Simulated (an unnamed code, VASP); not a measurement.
# Cross-check of GeSe2 (1T-GeSe2, 1 layer) between VASP and the unnamed code, part 2 of 2

Wanted: the spread between two codes on one cell, functional and k mesh. Of the first pair: The structure shown is the start of the unnamed-code relaxation below; VASP solves that cell, so the two are compared at the walk's first step.

VASP 6.6.1 and the unnamed code.

So far: Starting point; the unnamed code: relaxation, PBE; VASP: single point, PBE, start cell, pair 1.

### 3. VASP: single point, PBE, start cell, pair 1 (continued)

Level of this step: PBE; plane waves and PAW (Se, Ge_d) (VASP).

Numbers of over 12 decimals in the logs are rounded to 6 here.

From OUTCAR (step 3):

```text
ion  position               nearest neighbor table
   1  0.667  0.333  0.426-   3 2.30   3 2.30   3 2.30
   2  0.333  0.667  0.574-   3 2.30   3 2.30   3 2.30
   3  0.000  0.000  0.500-   1 2.30   1 2.30   1 2.30   2 2.30   2 2.30   2 2.30

  LATTYP: Found a hexagonal cell.
 ALAT       =     3.2887400000
 C/A-ratio  =     5.3503600163

 Subroutine GETGRP returns: Found 12 space group operations
 (whereof 12 operations were pure point group operations)

The static configuration has the point symmetry D_3d.

 Found     19 irreducible k-points:

   k-points           NKPTS =     19   k-points in BZ     NKDIM =     19   number of bands    NBANDS=     19

   dimension x,y,z NGX =    24 NGY =   24 NGZ =  120
   dimension x,y,z NGXF=    48 NGYF=   48 NGZF=  240

   ENCUT  =  410.0 eV  30.13 Ry    5.49 a.u.   5.43  5.43 29.05*2*pi/ulx,y,z

   NELECT =      26.0000    total number of electrons

 k-points in reciprocal lattice and weights: Automatic mesh
   0.00000000  0.00000000  0.00000000       0.007
   0.08333333 -0.00000000  0.00000000       0.042
   0.16666667 -0.00000000  0.00000000       0.042
   0.25000000 -0.00000000  0.00000000       0.042
   0.33333333 -0.00000000  0.00000000       0.042
   0.41666667  0.00000000  0.00000000       0.042
   0.50000000 -0.00000000  0.00000000       0.021
   0.08333333  0.08333333  0.00000000       0.042
   0.16666667  0.08333333  0.00000000       0.083
[...]
0.33333333  0.25000000  0.00000000       0.083
   0.33333333  0.33333333  0.00000000       0.014

 dipolmoment           0.000000      0.000000      0.000003 electrons x Angstroem

 average (electrostatic) potential at core
       1 -59.6711       2 -59.6711       3 -81.3748

 E-fermi :  -1.4196

 k-point     1 :       0.0000    0.0000    0.0000
  band No.  band energies     occupation
    ...
      9      -3.3993      2.00000
     10      -2.5815      2.00000
     11      -2.5815      2.00000
     12      -1.9006      1.99987
     13      -1.9006      1.99987
     14       1.5061      0.00000
     15       2.1811      0.00000
     16       3.1846      0.00000
     17       3.1846      0.00000
     18       3.2723      0.00000
    ...

 k-point     2 :       0.0833   -0.0000    0.0000
  band No.  band energies     occupation
    ...
      9      -3.8496      2.00000
     10      -3.3098      2.00000
     11      -3.1600      2.00000
     12      -2.3588      2.00000
     13      -1.5851      1.92955
     14       1.9960      0.00000
     15       2.6295      0.00000
     16       3.1548      0.00000
     17       3.4301      0.00000
     18       3.6784      0.00000
    ...

 k-point     3 :       0.1667   -0.0000    0.0000
  band No.  band energies     occupation
    ...
      9      -5.7385      2.00000
     10      -3.9993      2.00000
     11      -3.5749      2.00000
     12      -3.1457      2.00000
     13      -1.4665      1.43685
     14       1.3261      0.00000
     15       3.1710      0.00000
     16       3.8381      0.00000
     17       4.0558      0.00000
     18       4.1342      0.00000
    ...

  Total       15.2744641     15.2744600     14.7711999     -0.0000000      0.0000000     -0.0000000
  in kB      148.4821899    148.4821496    143.5899877     -0.0000000      0.0000000     -0.0000000
  external PRESSURE =     146.8514424 kB  Pullay stress =       0.0000000 kB

  energy-cutoff  :      410.00
  volume of cell :      164.82
      direct lattice vectors                 reciprocal lattice vectors
     3.288740000  0.000000000  0.000000000     0.304067819  0.175553661  0.000000000
    -1.644370000  2.848132000  0.000000000     0.000000000  0.351107322  0.000000000
     0.000000000  0.000000000 17.595943000     0.000000000  0.000000000  0.056831282

 POSITION                                       TOTAL-FORCE (eV/Angst)
 -----------------------------------------------------------------------------------
      1.64437      0.94938      7.50000        -0.000000      0.000000     -5.715001
      0.00000      1.89875     10.09594         0.000000     -0.000000      5.715001
      0.00000      0.00000      8.79797        -0.000000      0.000000      0.000000
 -----------------------------------------------------------------------------------
    total drift:                                0.000000     -0.000000      0.000602

  FREE ENERGIE OF THE ION-ELECTRON SYSTEM (eV)
  ---------------------------------------------------
  free  energy   TOTEN  =        -9.5635152512 eV

  energy  without entropy=       -9.5583576981  energy(sigma->0) =       -9.56093647

 vacuum level on the upper side and lower side of the slab         3.885         3.885

 total charge
# of ion       s       p       d       tot
------------------------------------------
    1        1.485   2.513   0.077   4.075
    2        1.485   2.513   0.077   4.075
    3        1.055   1.415  10.322  12.793
--------------------------------------------------
tot          4.025   6.441  10.476  20.943

[... 3 further parts left out ...]
```

### 4. Differences

Known differences besides the potentials themselves: the data sets hold 46 valence electrons in the unnamed code (on its default PAW (the set named soft_2) files) and 26 in VASP; the cutoff is 420 eV in the unnamed code and 410 eV in VASP. Total energies have different zeros and are not compared.

Forces (eV/Å; atoms numbered as in POSCAR):

```
atom       unnamed x, y, z          VASP x, y, z
 Se1  0.000, 0.000, -5.657  0.000, 0.000, -5.715
 Se2   0.000, 0.000, 5.657   0.000, 0.000, 5.715
 Ge3   0.000, 0.000, 0.000   0.000, 0.000, 0.000
```

The forces differ by 27 meV/Å r.m.s., which is 1.0 % of the r.m.s. force of 2.694 eV/Å (both taken over all components). Where the cell holds vacuum, a pressure given here is an average over it and none of the material.

### 5. The unnamed code: relaxation, PBE

This run makes the geometry at which the two programs are then compared.

The structure compared here is the end of the unnamed-code relaxation.

This is the run of step 2 again, met here at its other cell.

### 6. VASP: single point, PBE, cell relaxed in part, pair 2

The same cell, functional, mesh and smearing now go to VASP, with its own data sets.

INCAR

```
SYSTEM = GeSe2
PREC = Accurate
ENCUT = 500
EDIFF = 1E-06
NELM = 120
ISMEAR = -1
SIGMA = 0.05
LREAL = .FALSE.
ALGO = Normal
GGA = PE
NBANDS = 19
LORBIT = 11
LWAVE = .FALSE.
LCHARG = .FALSE.
ISIF = 2
LDIPOL = .TRUE.
IDIPOL = 3
DIPOL = 0.5 0.5 0.5
LVHAR = .TRUE.
LASPH = .TRUE.
GGA_COMPAT = .FALSE.
NELMDL = -8
```

POSCAR

```
GeSe2
1.0
    3.6254432799      0.0000000000      0.0000000000
   -1.8127216400      3.1397259804      0.0000000000
    0.0000000000      0.0000000000     17.5959427863
Se Ge
2 1
Direct
    0.6666666667      0.3333333333      0.4137044994
    0.3333333333      0.6666666667      0.5862954836
    0.0000000000      0.0000000000      0.5000000170
```

KPOINTS

```
Automatic mesh
0
Gamma
12 12 1
0 0 0
```

Potentials, in the order of the species: Se and Ge_d (PBE family, release 64).

Started as:

```bash
> mpirun -np 1 vasp_std
```

The program printed:

```text
[... set-up lines as in an earlier step ...]
 entering main loop
       N       E                     dE             d eps       ncg     rms          rms(c)
DAV:   1     0.199110907408E+03    0.19911E+03   -0.11523E+04   737   0.145E+03
DAV:   2     0.151353968340E+02   -0.18398E+03   -0.17861E+03   927   0.312E+02
DAV:   3    -0.110526252869E+02   -0.26188E+02   -0.25844E+02   954   0.121E+02
DAV:   4    -0.120080992967E+02   -0.95547E+00   -0.95027E+00   975   0.268E+01
[...]
DAV:  21    -0.118967670353E+02   -0.60971E-05   -0.22714E-07   702   0.227E-03    0.353E-04
DAV:  22    -0.118967683527E+02   -0.13174E-05   -0.59189E-08   682   0.681E-04    0.145E-04
DAV:  23    -0.118967686692E+02   -0.31650E-06   -0.83401E-09   666   0.353E-04
   1 F= -.11896769E+02 E0= -.11892286E+02  d E =-.896469E-02
```

Parts of OUTCAR (step 6):

```text
  Total        0.0430633      0.0430633      0.0284697     -0.0000000      0.0000000     -0.0000000
  in kB        0.3444712      0.3444712      0.2277345     -0.0000000      0.0000000     -0.0000000
  external PRESSURE =       0.3055589 kB  Pullay stress =       0.0000000 kB

 POSITION                                       TOTAL-FORCE (eV/Angst)
 -----------------------------------------------------------------------------------
      1.81272      1.04658      7.27952         0.000000      0.000000     -0.014877
     -0.00000      2.09315     10.31642        -0.000000     -0.000000      0.014877
      0.00000      0.00000      8.79797         0.000000      0.000000     -0.000000
 -----------------------------------------------------------------------------------
    total drift:                                0.000000      0.000000     -0.000075

  FREE ENERGIE OF THE ION-ELECTRON SYSTEM (eV)
  ---------------------------------------------------
  free  energy   TOTEN  =       -11.8967686692 eV

  energy  without entropy=      -11.8878039800  energy(sigma->0) =      -11.89228632

[... 1 part as in an earlier step ...]

[... 2 further parts left out ...]
[key lines of the parts left out:]
E-fermi :  -2.3739
```

### 7. Comparison

What differs besides the data sets and the points named for the pairs above, as far as they apply: the data sets hold 46 valence electrons in the unnamed code (on its default PAW (the set named soft_2) files) and 26 in VASP; the cutoff is 420 eV in the unnamed code and 500 eV in VASP; the unnamed code's pressure holds a Pulay correction, VASP's none. Total energies have different zeros and are not compared.

The two programs side by side:

```
                                   quantity  unnamed  VASP  difference
                             pressure (GPa)    0.01  0.03       -0.03
 work function, lower of the two faces (eV)    5.60  5.60        0.00
work function, higher of the two faces (eV)    5.60  5.60        0.00
```

The largest component of a force difference here is 18 meV/Å. Where the cell holds vacuum, a pressure given here is an average over it and none of the material.

### 8. Summary of results

- r.m.s. force difference (single point, PBE, start cell, pair 1): 1.0 % of the r.m.s. force
- difference in work function, lower of the two faces (single point, PBE, cell relaxed in part, pair 2): -0.0024 eV
- r.m.s. force difference (single point, PBE, cell relaxed in part, pair 2): 8.7 meV/Å

**Reading.** The r.m.s. force difference is 8.7 meV/Å (single point, PBE, cell relaxed in part, pair 2), within the 12 meV/Å picked in this series as the mark of a large difference. The data sets hold unlike numbers of valence electrons (46 in the unnamed code and 26 in VASP), so part of the differences may come from the potentials. Such differences can come from data sets, numerical settings and the points named under the comparisons, not from the functional's error against experiment.

[Lines on the potential files, build, host, timing and source positions are cut from VASP's logs without a mark.]

[Logs are printed without paths, hosts, clocks, repeated set-up lines and the standing remarks that a program may print on its own settings, such as how far it seeks lower states.]

[Hosts, paths, dates, database ids (printed as entryN), source tags and the programs' standing remarks are cut or masked in the printed files.]

[VASP runs that did not converge can be left out without a line of their own.]
